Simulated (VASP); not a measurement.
A cell of Pd (fcc) near equilibrium:

```
Pd
1.0
    0.00000     1.95574     1.95574
    1.95574     0.00000     1.95574
    1.95574     1.95574     0.00000
Pd
1
Direct
  0.00000   0.00000   0.00000
```

The numbers are results of r2SCAN meta-GGA, VASP's PBE PAW potentials (set 64) (plane waves; VASP), not measurements.

| run | ΔE (meV/atom) | σxx | σyy | σzz | largest shear component, with its sign (GPa) | largest force (eV/Å) |
|---|---|---|---|---|---|---|
| as it is | 0.0 | 0.46 | 0.46 | 0.46 | 0.00 | 0.000 |
| after one change | 17.3 | 9.28 | 9.28 | 8.27 | 0.00 | 0.000 |
Stress is in GPa, positive when the cell is compressed.

**Question.** Name the change that produced these shifts.
A) isotropic strain of -3.0 %
B) biaxial strain of +4.0 % in the xz plane
C) biaxial strain of -2.0 % in the xy plane
D) biaxial strain of +1.0 % in the xy plane

**Answer.** C, biaxial strain of -2.0 % in the xy plane

The compound is Pd in the fcc structure.
